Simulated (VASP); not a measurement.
A cell of Li2O (antifluorite) near equilibrium:

```
Li2O
1.0
    0.00000     2.29540     2.29540
    2.29540     0.00000     2.29540
    2.29540     2.29540     0.00000
Li O
2 1
Direct
  0.25000   0.25000   0.25000
  0.75000   0.75000   0.75000
  0.00000   0.00000   0.00000
```

Method: PBEsol GGA, VASP's PBE PAW potentials (set 64) (plane waves; VASP 6.6.1).

```json
[
 {"run": "as it is", "ΔE (meV/atom)": "0.0", "σxx": "-0.56", "σyy": "-0.56", "σzz": "-0.56", "largest shear component, with its sign (GPa)": "0.00", "largest force (eV/Å)": "0.000", "gap (eV)": "4.85"},
 {"run": "after one change", "ΔE (meV/atom)": "1.3", "σxx": "-0.51", "σyy": "-0.46", "σzz": "-0.46", "largest shear component, with its sign (GPa)": "1.78", "largest force (eV/Å)": "0.013", "gap (eV)": "4.81"}
]
```
Stress is in GPa, positive when the cell is compressed; gaps are those on the k-mesh, and 0.00 means metallic.

**Question.** Name the change that produced these shifts.
(A) biaxial strain of -1.5 % in the xy plane
(B) shear strain γ_xy = +4.0 % with the ions relaxed
(C) shear strain γ_xz = +2.0 %
(D) shear strain γ_yz = -3.0 %

**Answer.** D, shear strain γ_yz = -3.0 %

The compound is Li2O in the antifluorite structure.
